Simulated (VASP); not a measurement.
**A slab model of 3 units of Li2O (111) on ZrC(111)**

Aim: model 3 units of Li2O (111) on ZrC(111) by a slab and find how far its highest filled level lies below the vacuum.

Calculated with VASP 6.6.1; PBEsol; plane waves and PAW (Zr_sv, C, Li, O).

**1. The structure**

The cell holds 16 atoms: 4 Zr, 3 C, 6 Li and 3 O. Cell: a = 3.267 Å, b = 3.267 Å, c = 35.467 Å, α = 90.0°, β = 90.0°, γ = 120.0°. Vacuum lies along c.

**2. Surface relaxation**

All atoms relax at the fixed cell.

INCAR reads:

```
SYSTEM = Li6Zr4C3O3
PREC = Normal
ENCUT = 400
EDIFF = 1E-05
NELM = 120
ISMEAR = -1
SIGMA = 0.1
LREAL = Auto
ALGO = Fast
GGA = PS
NBANDS = 58
LORBIT = 11
LWAVE = .FALSE.
LCHARG = .FALSE.
KPAR = 4
IBRION = 2
NSW = 40
ISIF = 2
EDIFFG = -0.03
POTIM = 0.4
MAXMIX = 40
IDIPOL = 3
LDIPOL = .TRUE.
DIPOL = 0.5 0.5 0.529
```

POSCAR reads:

```
Li6Zr4C3O3
1.0
    3.2668333300      0.0000000000      0.0000000000
   -1.6334166600      2.8291606500      0.0000000000
    0.0000000000      0.0000000000     35.4668112194
Zr C Li O
4 3 6 3
Direct
    0.6666666700      0.3333333300      0.2537583642
    0.3333333300      0.6666666700      0.3313258640
    0.0000000000      0.0000000000      0.4088933637
    0.6666666700      0.3333333300      0.4864608635
    0.0000000000      0.0000000000      0.2925421141
    0.6666666700      0.3333333300      0.3701096139
    0.3333333300      0.6666666700      0.4476771136
    0.0000000033      0.9999999967      0.5582237289
    0.3333333333      0.6666666667      0.5958273103
    0.6666666633      0.3333333367      0.6334308916
    0.0000000033      0.9999999967      0.6710344730
    0.3333333333      0.6666666667      0.7086380544
    0.6666666633      0.3333333367      0.7462416358
    0.6666666633      0.3333333367      0.5770255196
    0.3333333333      0.6666666667      0.6522326823
    0.0000000033      0.9999999967      0.7274398451
```

KPOINTS reads:

```
Automatic mesh
0
Gamma
12 12 1
0 0 0
```

PAW data sets: Zr_sv, C, Li and O (PBE family, release 64).

Run with:

```bash
$ mpirun -np 4 vasp_std
```

The program printed:

```text
[banner, memory and clock lines left out]
running    4 mpi-ranks, on    1 nodes
[...]
|                                                                             |
|               ----> ADVICE to this user running VASP <----                  |
|                                                                             |
|     You enforced a specific xc type in the INCAR file but a different       |
|     [... a line on the potential file left out ...]
|     I HOPE YOU KNOW WHAT YOU ARE DOING!                                     |
|                                                                             |

 LDA part: xc-table for (Slater+PW92), standard interpolation
 POSCAR, INCAR and KPOINTS ok, starting setup
[...]
entering main loop
       N       E                     dE             d eps       ncg     rms          rms(c)
DAV:   1     0.643491429932E+03    0.64349E+03   -0.37015E+04  2460   0.107E+03
DAV:   2    -0.572993147841E+02   -0.70079E+03   -0.67387E+03  2676   0.333E+02
DAV:   3    -0.129065762932E+03   -0.71766E+02   -0.70827E+02  3168   0.912E+01
DAV:   4    -0.135927613681E+03   -0.68619E+01   -0.68439E+01  3880   0.238E+01
[...]
RMM:  22    -0.112530483883E+03    0.93274E-03   -0.21239E-03  3368   0.117E-01    0.763E-02
RMM:  23    -0.112529270196E+03    0.12137E-02   -0.20991E-03  3304   0.106E-01    0.578E-02
RMM:  24    -0.112529309609E+03   -0.39413E-04   -0.78681E-04  3184   0.688E-02    0.809E-02
WARNING in EDDRMM: call to ZHEGV failed, returncode =   8  4     23
RMM:  25    -0.112528915194E+03    0.39442E-03   -0.45926E-04  3102   0.538E-02    0.381E-02
RMM:  26    -0.112528766232E+03    0.14896E-03   -0.46595E-04  3010   0.463E-02    0.495E-02
WARNING in EDDRMM: call to ZHEGV failed, returncode =   8  4      6
RMM:  27    -0.112528659271E+03    0.10696E-03   -0.20155E-04  2791   0.326E-02    0.221E-02
RMM:  28    -0.112528693468E+03   -0.34197E-04   -0.90412E-05  2502   0.232E-02    0.226E-02
RMM:  29    -0.112528687769E+03    0.56982E-05   -0.70158E-05  2342   0.196E-02
   1 F= -.11252869E+03 E0= -.11242594E+03  d E =-.112529E+03
[...]
WARNING in EDDRMM: call to ZHEGV failed, returncode =   6  3     38
[... from here on, the cycles between the ionic steps are left out ...]
   2 F= -.11287363E+03 E0= -.11277468E+03  d E =-.344947E+00
[...]
WARNING in EDDRMM: call to ZHEGV failed, returncode =   6  3     20
   4 F= -.11296441E+03 E0= -.11286770E+03  d E =-.435724E+00
[...]
WARNING in EDDRMM: call to ZHEGV failed, returncode =   8  4     22
   7 F= -.11299016E+03 E0= -.11289365E+03  d E =-.749874E-02
[...]
WARNING in EDDRMM: call to ZHEGV failed, returncode =   8  4     20
  10 F= -.11300070E+03 E0= -.11290449E+03  d E =-.216607E-02
[...]
WARNING in EDDRMM: call to ZHEGV failed, returncode =   6  3     23
  13 F= -.11300204E+03 E0= -.11290553E+03  d E =-.133539E-02
  16 F= -.11300555E+03 E0= -.11290911E+03  d E =-.224093E-02
[...]
WARNING in EDDRMM: call to ZHEGV failed, returncode =   8  4     13
  19 F= -.11300823E+03 E0= -.11291175E+03  d E =-.492472E-02
  22 F= -.11301811E+03 E0= -.11292144E+03  d E =-.987713E-02
[...]
|     The electronic self-consistency was not achieved in the given           |
  25 F= -.11296045E+03 E0= -.11286193E+03  d E =0.477770E-01
[...]
WARNING in EDDRMM: call to ZHEGV failed, returncode =   6  3     38
[...]
|     The electronic self-consistency was not achieved in the given           |
[...]
WARNING in EDDRMM: call to ZHEGV failed, returncode =   6  3     32
[...]
WARNING in EDDRMM: call to ZHEGV failed, returncode =   8  4     37
WARNING in EDDRMM: call to ZHEGV failed, returncode =   6  3     29
  28 F= -.11298586E+03 E0= -.11289236E+03  d E =-.392236E-01
[...]
WARNING in EDDRMM: call to ZHEGV failed, returncode =   6  3     28
[...]
WARNING in EDDRMM: call to ZHEGV failed, returncode =   6  3     37
  31 F= -.11304313E+03 E0= -.11294912E+03  d E =-.609133E-02
[...]
WARNING in EDDRMM: call to ZHEGV failed, returncode =   6  3     42
  34 F= -.11307484E+03 E0= -.11298142E+03  d E =-.378070E-01
  37 F= -.11309834E+03 E0= -.11300543E+03  d E =-.112646E-01
  39 F= -.11310615E+03 E0= -.11301288E+03  d E =-.170501E-02
[...]
WARNING in EDDRMM: call to ZHEGV failed, returncode =   6  3     22
  40 F= -.11310877E+03 E0= -.11301505E+03  d E =-.432681E-02
[...]
opt :   2.9391  next Energy=  -113.108837 (dE=-0.439E-02)
```

Run time: 16 min. Hardware: 4 MPI ranks of AMD EPYC 9R14 (Zen 4), shared host; peak memory 1.3 GiB.

The logs omit lines about the potential files and the build; timing stands in the text.

OUTCAR, selected parts (step 2):

```text
 dipolmoment           0.000000      0.000000     -0.150863 electrons x Angstroem

 k-point     1 :       0.0000    0.0000    0.0000
  band No.  band energies     occupation
    ...
     38       0.3043      2.00000
     39       1.3291      2.00000
     40       1.3293      2.00000
     41       2.0599      1.99314
     42       2.6714      0.78186
     43       2.9745      0.06014
     44       3.5338      0.00023
     45       3.5338      0.00023
     46       3.5507      0.00019
     47       3.9837      0.00000
    ...

  Total        0.5165112      0.5165112     -4.7174989      0.0000000      0.0000000      0.0000000
  in kB        2.5245479      2.5245479    -23.0576826      0.0000000      0.0000000      0.0000000
  external PRESSURE =      -6.0028623 kB  Pullay stress =       0.0000000 kB

 POSITION                                       TOTAL-FORCE (eV/Angst)
 -----------------------------------------------------------------------------------
      1.63342      0.94305      9.50169         0.000000      0.000000     -0.024241
     -0.00000      1.88611     12.11210        -0.000000      0.000000      0.133991
     -0.00000      0.00000     14.74041        -0.000000      0.000000     -0.006268
      1.63342      0.94305     17.39880         0.000000      0.000000      0.000118
      0.00000      0.00000     10.63420        -0.000000      0.000000      0.024883
      1.63342      0.94305     13.43468        -0.000000      0.000000      0.015723
     -0.00000      1.88611     16.23055         0.000000      0.000000      0.044353
     -1.63342      2.82916     19.62230        -0.000000      0.000000     -0.009129
      0.00000      1.88611     20.83344         0.000000      0.000000      0.019736
      1.63342      0.94305     22.22638         0.000000      0.000000     -0.019820
     -1.63342      2.82916     23.57320         0.000000      0.000000     -0.047645
      0.00000      1.88611     24.92399        -0.000000      0.000000     -0.061292
      1.63342      0.94305     26.22937        -0.000000      0.000000     -0.034423
      1.63342      0.94305     20.16363         0.000000     -0.000000      0.037685
      0.00000      1.88611     22.87662        -0.000000      0.000000     -0.039054
     -1.63342      2.82916     25.57843        -0.000000     -0.000000     -0.034616
 -----------------------------------------------------------------------------------
    total drift:                               -0.000193     -0.000198     -0.001476

  FREE ENERGIE OF THE ION-ELECTRON SYSTEM (eV)
  ---------------------------------------------------
  free  energy   TOTEN  =      -113.1087698787 eV

  energy  without entropy=     -112.9213214032  energy(sigma->0) =     -113.01504564

 vacuum level on the upper side and lower side of the slab         4.036         7.017

[... 19 further parts left out ...]
[key lines of the parts left out:]
E-fermi :   2.6271
```

CONTCAR:

```
Li6Zr4C3O3
   1.00000000000000
     3.2668333299999999    0.0000000000000000    0.0000000000000000
    -1.6334166600000000    2.8291606499999999    0.0000000000000000
     0.0000000000000000    0.0000000000000000   35.4668112194000003
  Zr              C               Li              O
     4     3     6     3
Direct
     0.6666666699999979    0.3333333300000021    0.2679036796478993
     0.3333333300000021    0.6666666699999979    0.3415050543455770
     0.0000000000000000    0.0000000000000000    0.4156112629258239
     0.6666666699999979    0.3333333300000021    0.4905656083371481
     0.0000000000000000    0.0000000000000000    0.2998351612416849
     0.6666666699999979    0.3333333300000021    0.3787958784317462
     0.3333333300000021    0.6666666699999979    0.4576263132135515
     0.0000000033000020    0.9999999966999980    0.5532581684026209
     0.3333333332999970    0.6666666667000030    0.5874065731610020
     0.6666666632999991    0.3333333367000009    0.6266810104655350
     0.0000000033000020    0.9999999966999980    0.6646552242662774
     0.3333333332999970    0.6666666667000030    0.7027412374286963
     0.6666666632999991    0.3333333367000009    0.7395469532618978
     0.6666666632999991    0.3333333367000009    0.5685211910610327
     0.3333333332999970    0.6666666667000030    0.6450147194342783
     0.0000000033000020    0.9999999966999980    0.7211934023752377
```

Relaxation path (22 of 40):

```tsv
step	energy less that of the first step (eV)	largest force (eV/Å)
1	0.0000	1.9992
3	-0.4352	0.4017
5	-0.4471	0.2400
7	-0.4615	0.2585
8	-0.4698	0.1592
10	-0.4720	0.0752
12	-0.4743	0.1009
14	-0.4746	0.1440
16	-0.4769	0.0883
18	-0.4788	0.2297
20	-0.4806	0.1649
21	-0.4837	0.1655
23	-0.4994	0.1729
25	-0.4318	1.0018
27	-0.4179	0.8762
29	-0.5083	0.9655
31	-0.5144	0.9158
33	-0.5304	0.6969
34	-0.5462	0.4337
36	-0.5617	0.3246
38	-0.5758	0.2067
40	-0.5801	0.1340
```

The atoms that moved most (Å):

```tsv
atom	dx	dy	dz	length
Zr1	0.000	0.000	0.502	0.502
Zr2	0.000	0.000	0.361	0.361
C7	0.000	0.000	0.353	0.353
C6	0.000	0.000	0.308	0.308
O14	0.000	0.000	-0.302	0.302
Li9	0.000	0.000	-0.299	0.299
C5	0.000	0.000	0.259	0.259
O15	0.000	0.000	-0.256	0.256
```

Final coordinates:

```xyz
16
Lattice="3.2668 0.0000 0.0000 -1.6334 2.8292 0.0000 0.0000 0.0000 35.4668" Properties=species:S:1:pos:R:3
Zr    1.6334    0.9431    9.5017
Zr    0.0000    1.8861   12.1121
Zr    0.0000    0.0000   14.7404
Zr    1.6334    0.9431   17.3988
C     0.0000    0.0000   10.6342
C     1.6334    0.9431   13.4347
C     0.0000    1.8861   16.2306
Li   -1.6334    2.8292   19.6223
Li    0.0000    1.8861   20.8334
Li    1.6334    0.9431   22.2264
Li   -1.6334    2.8292   23.5732
Li    0.0000    1.8861   24.9240
Li    1.6334    0.9431   26.2294
O     1.6334    0.9431   20.1636
O     0.0000    1.8861   22.8766
O    -1.6334    2.8292   25.5784
```

The run used up its steps with a largest force of 0.13 eV/Å at its last finished step, so it is continued.

(Part 1 of 4 ends here.)

[Lines on the potential files, build, host, timing and source positions are cut from VASP's logs without a mark.]

[Logs are printed without paths, hosts, clocks, repeated set-up lines and the standing remarks that a program may print on its own settings, such as how far it seeks lower states.]

[Hosts, paths, dates, database ids (printed as entryN), source tags and the programs' standing remarks are cut or masked in the printed files.]

[In band tables of VASP the shares of atoms and orbitals are scaled to a sum of 1 inside the atoms' spheres.]

[Runs that stopped without an error message from VASP are left out.]
